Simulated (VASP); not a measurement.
# From one sheet to two: 1T-SnS2 monolayer, part 2 of 5

What are the lattice, gap and band positions of 1T-SnS2 monolayer, and what does a second sheet change?

VASP 6.6.1, plane waves and PAW; the level of theory is named at each step.

So far, gap on the k-mesh (eV): step 2 (relaxing the monolayer) 1.64.

### Step 4. Potential and states of the slab

Level of this step: PBE with D3(BJ); plane waves and PAW (Sn, S) (VASP).

A static run writes the electrostatic potential without exchange and correlation (LVHAR), which is flat in the vacuum and gives the level to count from. The dipole correction cancels the field that unlike faces would set up across the vacuum.

Contents of INCAR:

```
SYSTEM = SnS2
PREC = Normal
ENCUT = 350
EDIFF = 1E-06
NELM = 120
ISMEAR = 0
SIGMA = 0.03
LREAL = .FALSE.
ALGO = Fast
GGA = PE
IVDW = 12
NBANDS = 14
LORBIT = 11
LWAVE = .FALSE.
LCHARG = .TRUE.
IDIPOL = 3
LDIPOL = .TRUE.
DIPOL = 0.5 0.5 0.5
LVHAR = .TRUE.
LVACPOTAV = .TRUE.
NEDOS = 1500
LELF = .TRUE.
```

Contents of POSCAR:

```
SnS2
1.0
    3.6605172481      0.0000000000      0.0000000000
   -1.8302586240      3.1701009278      0.0000000000
    0.0000000000      0.0000000000     22.0000000000
Sn S
1 2
Direct
    0.0000000000      0.0000000000      0.5000000000
    0.3333333333      0.6666666667      0.4325208170
    0.6666666667      0.3333333333      0.5674791830
```

Contents of KPOINTS:

```
Automatic mesh
0
Gamma
9 9 1
0 0 0
```

Contents of KPOINTS_OPT:

```
Line mode
14
Line-mode
Reciprocal
  0.00000000   0.00000000   0.00000000 GAMMA
  0.50000000   0.00000000   0.00000000 M

  0.50000000   0.00000000   0.00000000 M
  0.33333333   0.33333333   0.00000000 K

  0.33333333   0.33333333   0.00000000 K
  0.00000000   0.00000000   0.00000000 GAMMA
```

The projector-augmented-wave data sets are Sn and S (PBE family, release 64).

Run with:

```sh
$ mpirun -np 4 vasp_std
```

The log of the run:

```text
[banner, memory and clock lines left out]
running    4 mpi-ranks, on    1 nodes
 distrk:  each k-point on    4 cores,    1 groups
 distr:  one band on    1 cores,    4 groups

 POSCAR found type information on POSCAR SnS
 POSCAR found :  2 types and       3 ions
 LDA part: xc-table for (Slater+PW92), standard interpolation
|                                                                             |
|           W    W    AA    RRRRR   N    N  II  N    N   GGGG   !!!           |
|           W    W   A  A   R    R  NN   N  II  NN   N  G    G  !!!           |
|           W    W  A    A  R    R  N N  N  II  N N  N  G       !!!           |
|           W WW W  AAAAAA  RRRRR   N  N N  II  N  N N  G  GGG   !            |
|           WW  WW  A    A  R   R   N   NN  II  N   NN  G    G                |
|           W    W  A    A  R    R  N    N  II  N    N   GGGG   !!!           |
|                                                                             |
|     The number of bands has been changed from the values supplied in        |
|     The orbitals not found in the WAVECAR file will be initialized with     |
|     random numbers, which is usually adequate. For correlated               |
|     calculations, however, you should redo the groundstate calculation.     |
|     I found NBANDS = 14. Now, NBANDS = 16.                                  |
|                                                                             |

 POSCAR, INCAR and KPOINTS ok, starting setup
 FFT: planning ... GRIDC
 FFT: planning ... GRID_SOFT
 FFT: planning ... GRID
 WAVECAR not read
 entering main loop
       N       E                     dE             d eps       ncg     rms          rms(c)
DAV:   1     0.988399645142E+02    0.98840E+02   -0.39289E+03   392   0.508E+02
DAV:   2    -0.116224888025E+01   -0.10000E+03   -0.91014E+02   616   0.121E+02
DAV:   3    -0.135232042823E+02   -0.12361E+02   -0.12175E+02   520   0.503E+01
DAV:   4    -0.138079640236E+02   -0.28476E+00   -0.28451E+00   448   0.972E+00
DAV:   5    -0.138151044799E+02   -0.71405E-02   -0.71399E-02   552   0.156E+00    0.827E+00
RMM:   6    -0.133054699075E+02    0.50963E+00   -0.60039E-01   450   0.317E+00    0.563E+00
RMM:   7    -0.132619454660E+02    0.43524E-01   -0.48518E-01   457   0.304E+00    0.127E+00
RMM:   8    -0.132379320872E+02    0.24013E-01   -0.67883E-02   454   0.137E+00    0.229E-01
RMM:   9    -0.132380785525E+02   -0.14647E-03   -0.66237E-03   496   0.553E-01    0.130E-01
RMM:  10    -0.132380996190E+02   -0.21067E-04   -0.12318E-03   527   0.221E-01    0.454E-02
RMM:  11    -0.132381941349E+02   -0.94516E-04   -0.25629E-04   508   0.975E-02    0.749E-02
RMM:  12    -0.132381880055E+02    0.61295E-05   -0.77639E-05   487   0.553E-02    0.121E-02
RMM:  13    -0.132382074093E+02   -0.19404E-04   -0.27091E-05   534   0.294E-02    0.706E-03
RMM:  14    -0.132382311993E+02   -0.23790E-04   -0.48720E-06   466   0.123E-02    0.210E-03
RMM:  15    -0.132382697551E+02   -0.38556E-04   -0.51256E-06   475   0.927E-03    0.678E-03
RMM:  16    -0.132382864916E+02   -0.16737E-04   -0.28991E-06   463   0.608E-03    0.640E-03
RMM:  17    -0.132382953073E+02   -0.88157E-05   -0.94021E-07   421   0.453E-03    0.145E-03
RMM:  18    -0.132382960220E+02   -0.71467E-06   -0.15679E-07   355   0.187E-03
|                                                                             |
|           W    W    AA    RRRRR   N    N  II  N    N   GGGG   !!!           |
|           W    W   A  A   R    R  NN   N  II  NN   N  G    G  !!!           |
|           W    W  A    A  R    R  N N  N  II  N N  N  G       !!!           |
|           W WW W  AAAAAA  RRRRR   N  N N  II  N  N N  G  GGG   !            |
|           WW  WW  A    A  R   R   N   NN  II  N   NN  G    G                |
|           W    W  A    A  R    R  N    N  II  N    N   GGGG   !!!           |
|                                                                             |
|     Did not find any points to average over, which means that no vacuum     |
|     field-free region was found. Please increase the size of  your cell     |
|     in the dimension of the dipole correction to obtain accurate            |
|     workfunction values.                                                    |
|                                                                             |

   1 F= -.13936180E+02 E0= -.13936180E+02  d E =-.101191E-12
 Start KPOINTS_OPT (optional k-point list driver)
k-point batch [1-12\42]
       N       E                     dE             ncg
DAV:   1    -0.435588177131E+03   -0.22325E+04      400
DAV:   2    -0.149060534490E+04   -0.10550E+04      600
DAV:   3    -0.162240381373E+04   -0.13180E+03      560
DAV:   4    -0.162526161945E+04   -0.28578E+01      416
DAV:   5    -0.162534366175E+04   -0.82042E-01      552
DAV:   6    -0.162534645879E+04   -0.27970E-02      496
DAV:   7    -0.162534651229E+04   -0.53504E-04      584
DAV:   8    -0.162534651337E+04   -0.10767E-05      424
DAV:   9    -0.162534651340E+04   -0.32006E-07      304
[...]
k-point batch [37-42\42]
       N       E                     dE             ncg
DAV:   1     0.177746806917E+04   -0.47471E+03      192
DAV:   2     0.128379517023E+04   -0.49367E+03      320
DAV:   3     0.121492336668E+04   -0.68872E+02      288
DAV:   4     0.121357383397E+04   -0.13495E+01      200
DAV:   5     0.121353188508E+04   -0.41949E-01      296
DAV:   6     0.121353031024E+04   -0.15748E-02      280
DAV:   7     0.121353027116E+04   -0.39084E-04      304
DAV:   8     0.121353027094E+04   -0.21987E-06      208
```

Wall time 48 s (4 MPI ranks of AMD EPYC 7R43, shared host); peak memory 0.47 GiB.

OUTCAR, selected parts (step 4):

```text
The static configuration has the point symmetry D_3d.

 Found     12 irreducible k-points:

   k-points           NKPTS =     12   k-points in BZ     NKDIM =     12   number of bands    NBANDS=     16

   NELECT =      16.0000    total number of electrons

 E-fermi :  -3.8970

 k-point     1 :       0.0000    0.0000    0.0000
  band No.  band energies     occupation
    ...
      4      -4.9166      2.00000
      5      -4.5004      2.00000
      6      -4.5004      2.00000
      7      -4.1281      2.00000
      8      -4.1281      2.00000
      9      -1.5736      0.00000
     10      -0.1589      0.00000
     11       1.4504      0.00000
     12       1.4504      0.00000
     13       2.3075      0.00000
    ...

 k-point     2 :       0.1111    0.0000    0.0000
  band No.  band energies     occupation
    ...
      4      -5.4207      2.00000
      5      -4.8603      2.00000
      6      -4.8508      2.00000
      7      -4.6349      2.00000
      8      -4.0416      2.00000
      9      -1.1476      0.00000
     10       0.4409      0.00000
     11       1.2986      0.00000
     12       1.7418      0.00000
     13       2.4641      0.00000
    ...

 Edisp (eV)   -0.69788

  Total      -0.01846    -0.01846    -0.01900    -0.00000    -0.00000     0.00000
  in kB      -0.11584    -0.11584    -0.11923    -0.00000    -0.00000     0.00000
  external pressure =       -0.12 kB  Pullay stress =        0.00 kB

 POSITION                                       TOTAL-FORCE (eV/Angst)
 -----------------------------------------------------------------------------------
      0.00000      0.00000     11.00000        -0.000000      0.000000      0.000000
     -0.00000      2.11340      9.51546         0.000000      0.000000      0.003951
      1.83026      1.05670     12.48454        -0.000000      0.000000     -0.003951
 -----------------------------------------------------------------------------------
    total drift:                                0.000000     -0.000000      0.000000

  FREE ENERGIE OF THE ION-ELECTRON SYSTEM (eV)
  ---------------------------------------------------
  free  energy   TOTEN  =       -13.9361802694 eV

  energy  without entropy=      -13.9361802694  energy(sigma->0) =      -13.93618027

 vacuum level on the upper side and lower side of the slab         2.717         2.717

[... 9 parts as in an earlier step ...]

[... 5 further parts left out ...]
```

This step gave:

```yaml
electronic_cycles: 18
fermi_energy: -3.897 eV
least_gap_on_mesh_and_path: 1.577 eV
least_direct_gap_on_mesh_and_path: 1.843 eV
vacuum_levels: 2.717, 2.717 eV
ionisation_potentials_of_the_upper_and_lower_face: 6.755, 6.755 eV
electron_affinities_of_the_upper_and_lower_face: 5.178, 5.178 eV
```

The electronic bands at the labelled points (eV, zero at the valence-band top; v1 is the highest filled band, c1 the lowest empty one):

```tsv
point	v4	v3	v2	v1	c1	c2	c3	c4
Γ	-0.46	-0.46	-0.09	-0.09	2.46	3.88	5.49	5.49
0.46 of the way	-1.58	-1.45	-0.66	-0.05	2.72	4.91	6.14	6.37
M	-2.20	-2.04	-0.53	-0.27	1.58	4.80	6.32	6.35
0.54 of the way	-3.10	-2.39	-0.76	-0.49	2.39	5.89	6.16	6.75
K	-3.55	-3.13	-0.67	-0.67	2.66	6.13	6.13	7.58
0.46 of the way	-2.76	-1.42	-0.90	-0.33	2.87	5.63	6.07	6.45
Γ	-0.46	-0.46	-0.09	-0.09	2.46	3.88	5.49	5.49
```

Of the projections kept (Sn, S), the largest for each band there; the rest of the weight can lie on other orbitals:

```tsv
point	v4	v3	v2	v1	c1	c2	c3	c4
Γ	S 0.76	S 0.76	S 0.85	S 0.85	S 0.54	Sn 0.74	Sn 0.87	Sn 0.87
M	S 0.59	S 0.70	S 0.88	S 0.87	Sn 0.55	Sn 0.61	Sn 0.82	Sn 0.69
K	S 0.59	S 0.54	S 0.89	S 0.89	S 0.57	Sn 0.55	Sn 0.55	Sn 0.66
Γ	S 0.76	S 0.76	S 0.85	S 0.85	S 0.54	Sn 0.74	Sn 0.87	Sn 0.87
```

Zero at the Fermi level. Table of planar average of the electrostatic potential by height:

```tsv
height (Å)	planar average of the electrostatic potential (eV)
0	6.61
1	6.61
2	6.61
3	6.61
4	6.61
5	6.61
6	6.61
7	6.60
8	6.26
9	-1.60
10	-6.57
11	-8.57
12	-6.57
13	-1.60
14	6.26
15	6.60
16	6.61
17	6.61
18	6.61
19	6.61
20	6.61
21	6.61
```

Density of states in the PAW spheres, an atom over height of the layer and energy from the Fermi level.

Ten even steps from '0' (0.00 states/eV) to '9' (1.39 states/eV), each cell a mean:
```
000
101
727
939
202
222
222
333
343
121
121
121
121
000
010
020
020
020
040
040
000
000
```
Columns: height of the layer (Å) from 9.5 to 12.5; rows upwards: energy from the Fermi level (eV) from -7.9 to 0.5.

ELF in the ca plane at fractional y = 0.000, with atoms of Sn within 0.2 Å of it. It is the smooth field of the valence electrons, not physical close to the nuclei.

Values, 6 rows by 16 columns, each cell a mean:
```
0.00 0.00 0.00 0.00 0.00 0.00 0.04 0.29 0.72 0.69 0.21 0.03 0.00 0.00 0.00 0.00
0.00 0.00 0.00 0.00 0.00 0.05 0.31 0.54 0.58 0.58 0.52 0.26 0.04 0.00 0.00 0.00
0.00 0.00 0.00 0.00 0.04 0.16 0.63 0.73 0.34 0.42 0.74 0.56 0.11 0.02 0.00 0.00
0.00 0.00 0.00 0.00 0.01 0.13 0.56 0.70 0.40 0.46 0.70 0.50 0.09 0.03 0.00 0.00
0.00 0.00 0.00 0.00 0.01 0.03 0.18 0.43 0.66 0.64 0.39 0.14 0.02 0.00 0.00 0.00
0.00 0.00 0.00 0.00 0.00 0.00 0.02 0.26 0.72 0.69 0.19 0.01 0.00 0.00 0.00 0.00
```
Columns run along c (16.0 Å, from fractional 0.10 to 0.83 of the cell), rows up along a (3.7 Å). Atoms in or near the plane, at fractional coordinates: Sn at (0.50, 0.00).

Valence density in the ca plane at fractional y = 0.000, with atoms of Sn within 0.2 Å of it. It is the smooth field of the valence electrons, not physical close to the nuclei.

Ten even steps from '0' (-0.10 e/Å³) to '9' (0.37 e/Å³), each cell a mean:
```
22222222222222222223455313654322222222222222
22222222222222222233467556764332222222222222
22222222222222222235677666776532222222222222
22222222222222222357887556788753222222222222
22222222222222222358997545799853222222222222
22222222222222222358987555789753222222222222
22222222222222222346777666777643222222222222
22222222222222222234567666765432222222222222
22222222222222222223466434664322222222222222
22222222222222222223455202554322222222222222
```
Columns run along c (16.0 Å, from fractional 0.10 to 0.83 of the cell), rows up along a (3.7 Å). Atoms in or near the plane, at fractional coordinates: Sn at (0.50, 0.00).

The map of layer states is cut here 0.5 eV above the Fermi level, so it leaves out the states above that.

The vacuum level lies 6.76 eV above the highest filled level at the upper face; both faces agree, as the slab has next to no dipole.

The program found no field-free point at its default tolerance, but its printed level agrees with the flat part of the planar average.

### Step 5. The slab in a field, field -0.1

A field across the slab, with the atoms held, gives the electronic response: the dipole changes linearly with the field, and the energy has a linear term from the slab's own dipole and a quadratic one from its polarisability.

Contents of INCAR:

```
SYSTEM = SnS2
PREC = Normal
ENCUT = 350
EDIFF = 1E-06
NELM = 120
ISMEAR = 0
SIGMA = 0.03
LREAL = .FALSE.
ALGO = Fast
GGA = PE
IVDW = 12
NBANDS = 14
LORBIT = 11
LWAVE = .FALSE.
LCHARG = .FALSE.
KPAR = 4
IDIPOL = 3
LDIPOL = .TRUE.
DIPOL = 0.5 0.5 0.5
EFIELD = -0.1
```

POSCAR is that of step 4.

KPOINTS is that of step 4.

Run with:

```sh
$ mpirun -np 4 vasp_std
```

The log of the run:

```text
[... set-up lines as in an earlier step ...]
 entering main loop
       N       E                     dE             d eps       ncg     rms          rms(c)
DAV:   1     0.105024425425E+03    0.10502E+03   -0.39502E+03   336   0.583E+02
DAV:   2     0.319745517384E+00   -0.10470E+03   -0.96587E+02   558   0.132E+02
DAV:   3    -0.134054960457E+02   -0.13725E+02   -0.13525E+02   438   0.584E+01
DAV:   4    -0.138123971568E+02   -0.40690E+00   -0.40434E+00   450   0.123E+01
DAV:   5    -0.138243203093E+02   -0.11923E-01   -0.11918E-01   434   0.214E+00    0.831E+00
RMM:   6    -0.133070238289E+02    0.51730E+00   -0.64077E-01   370   0.370E+00    0.562E+00
RMM:   7    -0.132645132306E+02    0.42511E-01   -0.55060E-01   379   0.360E+00    0.130E+00
RMM:   8    -0.132395013038E+02    0.25012E-01   -0.71631E-02   395   0.161E+00    0.263E-01
RMM:   9    -0.132396628710E+02   -0.16157E-03   -0.84688E-03   437   0.672E-01    0.142E-01
RMM:  10    -0.132395900279E+02    0.72843E-04   -0.15783E-03   444   0.281E-01    0.491E-02
RMM:  11    -0.132396839615E+02   -0.93934E-04   -0.46880E-04   449   0.148E-01    0.314E-02
RMM:  12    -0.132397096670E+02   -0.25705E-04   -0.90838E-05   452   0.679E-02    0.194E-02
RMM:  13    -0.132397375755E+02   -0.27909E-04   -0.31658E-05   454   0.361E-02    0.480E-03
RMM:  14    -0.132397611045E+02   -0.23529E-04   -0.78480E-06   419   0.184E-02    0.572E-03
RMM:  15    -0.132398022117E+02   -0.41107E-04   -0.11617E-05   432   0.154E-02    0.952E-03
RMM:  16    -0.132398117306E+02   -0.95190E-05   -0.15248E-06   347   0.773E-03    0.449E-03
RMM:  17    -0.132398252601E+02   -0.13529E-04   -0.13479E-06   352   0.552E-03    0.133E-03
RMM:  18    -0.132398276059E+02   -0.23458E-05   -0.27758E-07   296   0.296E-03    0.531E-04
RMM:  19    -0.132398298126E+02   -0.22068E-05   -0.97944E-08   273   0.170E-03    0.231E-04
RMM:  20    -0.132398302334E+02   -0.42076E-06   -0.13749E-08   179   0.124E-03
   1 F= -.13937714E+02 E0= -.13937714E+02  d E =-.111026E-13
```

Elapsed: 22 s, on 4 MPI ranks; peak memory 0.69 GiB; 72 s of CPU time.

OUTCAR, selected parts (step 5):

```text
   NELECT =      16.0000    total number of electrons

 dipolmoment           0.000000      0.000000     -0.030579 electrons x Angstroem

 E-fermi :  -3.8905

 k-point     1 :       0.0000    0.0000    0.0000
  band No.  band energies     occupation
    ...
      4      -4.9170      2.00000
      5      -4.5011      2.00000
      6      -4.5011      2.00000
      7      -4.1282      2.00000
      8      -4.1282      2.00000
      9      -1.5742      0.00000
     10      -0.1593      0.00000
     11       1.4500      0.00000
     12       1.4500      0.00000
     13       2.0551      0.00000
    ...

 Edisp (eV)   -0.69788

  Total      -0.01772    -0.01772    -0.02037    -0.00000     0.00000    -0.00000
  in kB      -0.11118    -0.11118    -0.12783    -0.00000     0.00000    -0.00000
  external pressure =       -0.12 kB  Pullay stress =        0.00 kB

 POSITION                                       TOTAL-FORCE (eV/Angst)
 -----------------------------------------------------------------------------------
      0.00000      0.00000     11.00000         0.000000      0.000000      0.037345
     -0.00000      2.11340      9.51546        -0.000000     -0.000000     -0.015426
      1.83026      1.05670     12.48454         0.000000     -0.000000     -0.021920
 -----------------------------------------------------------------------------------
    total drift:                               -0.000000     -0.000000      0.000069

  FREE ENERGIE OF THE ION-ELECTRON SYSTEM (eV)
  ---------------------------------------------------
  free  energy   TOTEN  =       -13.9377144808 eV

  energy  without entropy=      -13.9377144808  energy(sigma->0) =      -13.93771448

 vacuum level on the upper side and lower side of the slab         3.452         1.824

[... 8 parts as in an earlier step ...]

[... 9 further parts left out ...]
```

Numbers from this step:

```yaml
electronic_cycles: 20
fermi_energy: -3.890 eV
dipole_moment: 0, 0, -0.03058 e·Å
```

VASP counts the dipole in electrons times Å, so a positive number points the physical dipole along −c. A positive EFIELD is likewise a physical field along −c.

Energy at zero smearing: -13.93771 eV.

### Step 6. The slab in a field, field 0.1

INCAR: that of step 5 with these lines changed.

```diff
@@ -19,2 +19,2 @@
 DIPOL = 0.5 0.5 0.5
-EFIELD = -0.1
+EFIELD = 0.1
```

POSCAR is that of step 5.

KPOINTS is that of step 5.

Run with:

```sh
$ mpirun -np 4 vasp_std
```

The log of the run:

```text
[... set-up lines as in an earlier step ...]
 entering main loop
       N       E                     dE             d eps       ncg     rms          rms(c)
DAV:   1     0.104659878267E+03    0.10466E+03   -0.39509E+03   336   0.583E+02
DAV:   2    -0.577867959226E+00   -0.10524E+03   -0.98510E+02   594   0.132E+02
DAV:   3    -0.134751365277E+02   -0.12897E+02   -0.12736E+02   426   0.569E+01
DAV:   4    -0.138149650148E+02   -0.33983E+00   -0.33890E+00   464   0.114E+01
[...]
RMM:  18    -0.132398271926E+02   -0.18189E-05   -0.31525E-07   291   0.314E-03    0.110E-03
RMM:  19    -0.132398297442E+02   -0.25515E-05   -0.14145E-07   284   0.194E-03    0.747E-04
RMM:  20    -0.132398301507E+02   -0.40655E-06   -0.26850E-08   191   0.135E-03
   1 F= -.13937714E+02 E0= -.13937714E+02  d E =-.507891E-14
```

It took 22 s on 4 MPI ranks; peak memory 0.66 GiB.

From OUTCAR (step 6):

```text
 Edisp (eV)   -0.69788

  Total      -0.01794    -0.01794    -0.02044    -0.00000     0.00000     0.00000
  in kB      -0.11259    -0.11259    -0.12830    -0.00000     0.00000     0.00000
  external pressure =       -0.12 kB  Pullay stress =        0.00 kB

 POSITION                                       TOTAL-FORCE (eV/Angst)
 -----------------------------------------------------------------------------------
      0.00000      0.00000     11.00000         0.000000      0.000000     -0.037357
     -0.00000      2.11340      9.51546        -0.000000      0.000000      0.021834
      1.83026      1.05670     12.48454         0.000000      0.000000      0.015523
 -----------------------------------------------------------------------------------
    total drift:                                0.000000      0.000000     -0.000026

  FREE ENERGIE OF THE ION-ELECTRON SYSTEM (eV)
  ---------------------------------------------------
  free  energy   TOTEN  =       -13.9377143982 eV

  energy  without entropy=      -13.9377143982  energy(sigma->0) =      -13.93771440

[... 2 parts as in an earlier step ...]

[... 1 further part left out ...]
[key lines of the parts left out:]
E-fermi :  -3.8882
```

Numbers from this step:

```yaml
fermi_energy: -3.888 eV
dipole_moment: 0, 0, 0.03058 e·Å
```

Energy at zero smearing: -13.93771 eV.

(Part 2 of 5 ends here.)

[Lines on the potential files, build, host, timing and source positions are cut from VASP's logs without a mark.]

[Logs are printed without paths, hosts, clocks, repeated set-up lines and the standing remarks that a program may print on its own settings, such as how far it seeks lower states.]

[Hosts, paths, dates, database ids (printed as entryN), source tags and the programs' standing remarks are cut or masked in the printed files.]

[Runs that stopped without an error message from VASP are left out.]

[In band tables of VASP the shares of atoms and orbitals are scaled to a sum of 1 inside the atoms' spheres.]
